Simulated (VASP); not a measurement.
# WSeS in VASP: single point with PBEsol

Aim: the single point of WSeS with PBEsol.

Program: VASP 6.6.1. These are calculated values, not measurements. Logs are shortened: lines on timing, memory, paths and dates and some standing lists are left out, and cuts for length are marked.

**1. The cell of the first run**

The cell holds a sheet with vacuum, 3 atoms: a = 3.207 Å, b = 3.207 Å, c = 30.200 Å, α = 90.00°, β = 90.00°, γ = 120.00°.

**2. Single point, PBEsol**

INCAR reads:

```
ALGO = Normal ; DIPOL = 0.5 0.5 0.284
EDIFF = 1E-6 ; ENCUT = 400
GGA = PS ; GGA_COMPAT = False
IDIPOL = 3 ; ISIF = 2
ISMEAR = 0 ; LASPH = True
LCHARG = True ; LDIPOL = True
LELF = True ; LREAL = False
LVACPOTAV = True ; LVHAR = True
LWAVE = False ; NBANDS = 20
NELM = 120 ; NELMDL = -8
PREC = Accurate ; SIGMA = 0.03
```

KPOINTS reads:

```
k-points
0
Gamma
  12 12 1
```

POSCAR reads:

```
WSeS
1.0
    3.2070584572      0.0000000000      0.0000000000
   -1.6035292286      2.7773940954      0.0000000000
    0.0000000000      0.0000000000     30.1999999990
S W Se
1 1 1
Direct
    0.6666666667      0.3333333333      0.2313144769
    0.3333333333      0.6666666667      0.2820881790
    0.6666666667      0.3333333333      0.3385840992
```

Potentials or basis: VASP PAW PBE potentials, release 64 (S, W_sv, Se).

On the command line:

```sh
cat potpaw_PBE.64/S/POTCAR potpaw_PBE.64/W_sv/POTCAR potpaw_PBE.64/Se/POTCAR > POTCAR
mpirun -np 1 vasp_std > vasp.out
```

OUTCAR:

```text
EDIFF = 1E-6
   ENCUT = 400
   GGA = PS
   ISIF = 2
   ISMEAR = 0
   LASPH = True
   LREAL = False
   NELM = 120
   NELMDL = -8
   PREC = Accurate

 ion  position               nearest neighbor table
   1  0.667  0.333  0.231-   2 2.40   2 2.40   2 2.40
   2  0.333  0.667  0.282-   1 2.40   1 2.40   1 2.40   3 2.52   3 2.52   3 2.52
   3  0.667  0.333  0.339-   2 2.52   2 2.52   2 2.52

  LATTYP: Found a hexagonal cell.
 ALAT       =     3.2070584572
 C/A-ratio  =     9.4167288816

  Lattice vectors:

 A1 = (   3.2070584572,   0.0000000000,   0.0000000000)
 A2 = (  -1.6035292286,   2.7773940954,   0.0000000000)
 A3 = (   0.0000000000,   0.0000000000,  30.1999999990)

Analysis of symmetry for initial positions (statically):
=====================================================================
 Subroutine PRICEL returns:
 Original cell was already a primitive cell.

 Routine SETGRP: Setting up the symmetry group for a
 hexagonal supercell.

 Subroutine GETGRP returns: Found  6 space group operations
 (whereof  6 operations were pure point group operations)
 out of a pool of 24 trial point group operations.

The static configuration has the point symmetry C_3v.

Analysis of symmetry for dynamics (positions and initial velocities):
=====================================================================
 Subroutine PRICEL returns:
 Original cell was already a primitive cell.

 Routine SETGRP: Setting up the symmetry group for a
 hexagonal supercell.

 Subroutine GETGRP returns: Found  6 space group operations
 (whereof  6 operations were pure point group operations)
 out of a pool of 24 trial point group operations.

The dynamic configuration has the point symmetry C_3v.

 Subroutine INISYM returns: Found  6 space group operations
 (whereof  6 operations are pure point group operations),
 and found     1 'primitive' translations

----------------------------------------------------------------------------------------

                                     Primitive cell

  volume of cell :     268.9994

  direct lattice vectors                    reciprocal lattice vectors
     3.207058457  0.000000000  0.000000000     0.311812215  0.180024866  0.000000000
    -1.603529229  2.777394095  0.000000000     0.000000000  0.360049732  0.000000000
     0.000000000  0.000000000 30.199999999     0.000000000  0.000000000  0.033112583

  length of vectors
     3.207058457  3.207058457 30.199999999     0.360049732  0.360049732  0.033112583

  position of ions in fractional coordinates (direct lattice)
     0.666666667  0.333333333  0.231314477
     0.333333333  0.666666667  0.282088179
     0.666666667  0.333333333  0.338584099

  ion indices of the primitive-cell ions
   primitive index   ion index
                 1           1
                 2           2
                 3           3

----------------------------------------------------------------------------------------

 KPOINTS: k-points

Automatic generation of k-mesh.
 Grid dimensions read from file:
 generate k-points for:   12   12    1

 Generating k-lattice:

  Cartesian coordinates                     Fractional coordinates (reciprocal lattice)
     0.025984351  0.015002072  0.000000000     0.083333333  0.000000000  0.000000000
     0.000000000  0.030004144  0.000000000     0.000000000  0.083333333  0.000000000
     0.000000000  0.000000000  0.033112583     0.000000000  0.000000000  1.000000000

  Length of vectors
     0.030004144  0.030004144  0.033112583

  Shift w.r.t. Gamma in fractional coordinates (k-lattice)
     0.000000000  0.000000000  0.000000000

 Subroutine IBZKPT returns following result:
 ===========================================

 Found     19 irreducible k-points:

 Following reciprocal coordinates:
            Coordinates               Weight
  0.000000  0.000000  0.000000      1.000000
  0.083333 -0.000000  0.000000      6.000000
  0.166667  0.000000  0.000000      6.000000
  0.250000  0.000000  0.000000      6.000000
  0.333333 -0.000000  0.000000      6.000000
  0.416667 -0.000000  0.000000      6.000000
[... 11 lines left out ...]
  0.333333  0.250000  0.000000     12.000000
  0.333333  0.333333  0.000000      2.000000
   k-points           NKPTS =     19   k-points in BZ     NKDIM =     19   number of bands    NBANDS=     20
   number of dos      NEDOS =    301   number of ions     NIONS =      3
   total plane-waves  NPLWV = 115200
   dimension x,y,z NGX =    24 NGY =   24 NGZ =  200
   dimension x,y,z NGXF=    48 NGYF=   48 NGZF=  400
   ions per type =               1   1   1
   NGX,Y,Z   is equivalent  to a cutoff of  12.44, 12.44, 11.01 a.u.
   NGXF,Y,Z  is equivalent  to a cutoff of  24.88, 24.88, 22.02 a.u.
 SYSTEM =  unknown system
   PREC   = accura    normal or accurate (medium, high low for compatibility)
   ISTART =      0    job   : 0-new  1-cont  2-samecut
   ICHARG =      2    charge: 1-file 2-atom 10-const
   ISPIN  =      1    spin polarized calculation?
   LNONCOLLINEAR =      F non collinear calculations
   LSORBIT =      F    spin-orbit coupling
   LASPH  =      T    aspherical Exc in radial PAW
   ENCUT  =  400.0 eV  29.40 Ry    5.42 a.u.   5.23  5.23 49.25*2*pi/ulx,y,z
   NELM   =    120;   NELMIN=  2; NELMDL= -8     # of ELM steps
   EDIFF  = 0.1E-05   stopping-criterion for ELM
   LREAL  =      F    real-space projection
   EDIFFG = 0.1E-04   stopping-criterion for IOM
   NSW    =      0    number of steps for IOM
   IBRION =     -1    ionic relax: 0-MD 1-quasi-New 2-CG
   NFREE  =      0    steps in history (QN), initial steepest desc. (CG)
   ISIF   =      2    stress and relaxation
   ISYM   =      2    0-nonsym 1-usesym 2-fastsym
   POTIM  = 0.5000    time-step for ionic-motion
   TEBEG  =    0.0;   TEEND  =   0.0 temperature during run
   PSTRESS=    0.0 pullay stress
   NELECT =      26.0000    total number of electrons
   NUPDOWN=      -1.0000    fix difference up-down
   EMIN   =  10.00;   EMAX   =-10.00  energy-range for DOS
   EFERMI =   0.00;   METHOD = LEGACY
   ISMEAR =     0;   SIGMA  =   0.03  broadening in eV -4-tet -1-fermi 0-gaus
   EFERMI_NEDOS =   21; number of points for ismear=-14 and -15
   IALGO  =     38    algorithm
   IMIX   =      4    mixing-type and parameters
     AMIX     =   0.40;   BMIX     =  1.00
     AMIX_MAG =   1.60;   BMIX_MAG =  1.00
  volume/ion in A,a.u.               =      89.67       605.10
  Fermi-wavevector in a.u.,A,eV,Ry     =   0.751304  1.419758  7.679906  0.564457
  Thomas-Fermi vector in A             =   1.848254
   LORBIT       =      0    0 simple, 1 ext, 2 COOP (PROOUT), +10 PAW based schemes
   GGA     = PS    functional components
   LHFCALC =     F    Hartree Fock is set to
   AEXX    =    0.0000 exact exchange contribution
   IVDW    =     0    specifies the selected vdW correction
   LEPSILON=     F    determine dielectric tensor
   LRPA    =     F    only Hartree local field effects (RPA)
 non-spin polarized calculation
 Gauss-broadening in eV      SIGMA  =   0.03
  energy-cutoff  :      400.00
  volume of cell :      269.00
 maximum number of plane-waves:      4928
 NGX is ok and might be reduce to    24
   NGX = 11   NGY = 11   NGZ = 99

 number of electron      26.0000001 magnetization

 dipolmoment           0.000000      0.000000     -0.033393 electrons x Angstroem

 Free energy of the ion-electron system (eV)
  ---------------------------------------------------
  ext. energy  EPLUGINS =         0.00000000
  ---------------------------------------------------
  free energy    TOTEN  =       -24.21273236 eV

  energy without entropy =      -24.21273236  energy(sigma->0) =      -24.21273236

 E-fermi :  -2.6729     XC(G=0):  -2.6561

 val. band max:       -2.9756628293   @ k =   0.3333   0.3333   0.0000
 cond. band min:      -1.1490215919   @ k =   0.1667   0.1667   0.0000
 fundamental gap:      1.8266412373
 Fermi energy:        -2.6728503579

 k-point     1 :       0.0000    0.0000    0.0000
  band No.  band energies     occupation
      1     -76.8696      2.00000
      2     -41.1432      2.00000
      3     -40.9683      2.00000
      4     -40.9683      2.00000
      5     -17.8982      2.00000
      6     -16.3251      2.00000
[... 12 lines left out ...]
     19       2.2326      0.00000
     20       2.4154      0.00000

 k-point     2 :       0.0833   -0.0000    0.0000
  band No.  band energies     occupation
      1     -76.8686      2.00000
      2     -41.1393      2.00000
      3     -40.9895      2.00000
      4     -40.9732      2.00000
      5     -17.7839      2.00000
      6     -16.2737      2.00000
[... 12 lines left out ...]
     19       2.4512      0.00000
     20       2.5871      0.00000

 k-point     3 :       0.1667    0.0000    0.0000
  band No.  band energies     occupation
      1     -76.8658      2.00000
      2     -41.1285      2.00000
      3     -41.0470      2.00000
      4     -40.9867      2.00000
      5     -17.4566      2.00000
      6     -16.1276      2.00000
[... 12 lines left out ...]
     19       2.8834      0.00000
     20       3.0108      0.00000

 k-point     4 :       0.2500    0.0000    0.0000
  band No.  band energies     occupation
      1     -76.8620      2.00000
      2     -41.1247      2.00000
      3     -41.1138      2.00000
      4     -41.0050      2.00000
      5     -16.9643      2.00000
      6     -15.9119      2.00000
[... 314 lines left out ...]
 k-point    18 :       0.3333    0.2500    0.0000
  band No.  band energies     occupation
      1     -76.8531      2.00000
      2     -41.2238      2.00000
      3     -41.1309      2.00000
      4     -41.0790      2.00000
      5     -15.4806      2.00000
      6     -15.2574      2.00000
[... 12 lines left out ...]
     19       4.5561      0.00000
     20       5.9015      0.00000

 k-point    19 :       0.3333    0.3333    0.0000
  band No.  band energies     occupation
      1     -76.8526      2.00000
      2     -41.1995      2.00000
      3     -41.1682      2.00000
      4     -41.0770      2.00000
      5     -15.3854      2.00000
      6     -15.2047      2.00000
[... 12 lines left out ...]
     19       3.9215      0.00000
     20       6.1942      0.00000

------------------------ aborting loop because EDIFF is reached ----------------------------------------

  FORCE on cell =-STRESS in cart. coord.  units (eV):
  Direction    XX          YY          ZZ          XY          YZ          ZX
  --------------------------------------------------------------------------------------
  -------------------------------------------------------------------------------------
  Total        0.0818806      0.0818806      0.1178254      0.0000000      0.0000000      0.0000000
  in kB        0.4876859      0.4876859      0.7017754      0.0000000      0.0000000      0.0000000
  external PRESSURE =       0.5590491 kB  Pullay stress =       0.0000000 kB

 VOLUME and BASIS-vectors are now :
 -----------------------------------------------------------------------------
  energy-cutoff  :      400.00
  volume of cell :      269.00
      direct lattice vectors                 reciprocal lattice vectors
     3.207058457  0.000000000  0.000000000     0.311812215  0.180024866  0.000000000
    -1.603529229  2.777394095  0.000000000     0.000000000  0.360049732  0.000000000
     0.000000000  0.000000000 30.199999999     0.000000000  0.000000000  0.033112583

 POSITION                                       TOTAL-FORCE (eV/Angst)
 -----------------------------------------------------------------------------------
      1.60353      0.92580      6.98570         0.000000     -0.000000     -0.023601
     -0.00000      1.85160      8.51906        -0.000000      0.000000     -0.039538
      1.60353      0.92580     10.22524         0.000000     -0.000000      0.063139
 -----------------------------------------------------------------------------------
    total drift:                                0.000000     -0.000000     -0.000527

  FREE ENERGIE OF THE ION-ELECTRON SYSTEM (eV)
  ---------------------------------------------------
  free  energy   TOTEN  =       -24.2127323644 eV

  energy  without entropy=      -24.2127323644  energy(sigma->0) =      -24.21273236

 vacuum level on the upper side and lower side of the slab         2.131         2.810
```

It took 4 min on 1 thread of Intel Xeon 8259CL, shared host; peak memory 0.36 GiB.

What came out:

- Free energy: -24.2127 eV
- Largest force: 0.063 eV/Å
- Band gap on the k mesh: 1.83 eV

Forces on the atoms (eV/Å):
```
S    0.000  0.000 -0.024
W    0.000  0.000 -0.040
Se   0.000  0.000  0.063
```

Caveat: the PAW data sets were made with another functional, which shifts forces and pressure a little; spin-orbit coupling is left out, which moves the levels of the heavy elements.
